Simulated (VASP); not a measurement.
VASP runs on HfC (rock salt with its atoms slightly displaced, space group P1) share one base input (PBE GGA, plane waves, VASP's PBE PAW potentials (set 64)) and change the settings named in each case.

POSCAR:
```
HfC
2.317140
  0.0000000000   1.0000000000   1.0000000000
  1.0000000000   0.0000000000   1.0000000000
  1.0000000000   1.0000000000   0.0000000000
Hf C
1 1
Cartesian
  0.0054560000   0.0030590000   0.0015850000
  0.9945440000   0.9969410000   0.9984150000
```

INCAR:
```
# general
SYSTEM  = HfC
PREC    = Accurate
ENCUT   = 400
LREAL   = .False.
LASPH   = .True.

# electronic loop
EDIFF   = 1E-6
NELM    = 100
ALGO    = Normal
LMAXMIX = 6

# smearing
ISMEAR  = 0
SIGMA   = 0.1

# functional
GGA     = PE

# ions
ISIF    = 2

# output
LWAVE   = .False.
LCHARG  = .False.
```

### KPOINTS
```
Automatic mesh
0
Gamma
10 10 10
0 0 0
```

POTCAR, in this order: Hf_pv C (PBE.64 set). Program: vasp_std.

```
change                                                                                                              E(σ→0) (eV/atom)  pressure (GPa)  largest force (eV/Å)  −TS (eV)
------------------------------------------------------------------------------------------------------------------  ----------------  --------------  --------------------  --------
base run                                                                                                                    -10.5214            1.21                 0.236   -0.0017
GGA = PS                                                                                                                         [?]             [?]                   [?]       [?]
GGA_COMPAT = .FALSE., LNONCOLLINEAR = .TRUE., LSORBIT = .TRUE., MAGMOM = 0.0 0.0 0.0 0.0 0.0 0.0, program vasp_ncl          -10.8483            1.00                 0.229   -0.0018
KPOINTS 5×5×5 Γ-centred mesh                                                                                                -10.5000            1.79                 0.063   -0.0049
```

**Question.** Fill in the missing entries.

**Answer.** 
- GGA = PS, E(σ→0) (eV/atom): -11.0933
- GGA = PS, pressure (GPa): -5.51
- GGA = PS, largest force (eV/Å): 0.239
- GGA = PS, −TS (eV): -0.0017

Energies of different potentials or functionals have different zeros.   At this cut-off the pressure may carry a Pulay error.

The structure comes from a computed database's HfC entry; how it stands against other phases isn't given here. The cell was not relaxed at this level, its atoms were moved at random.
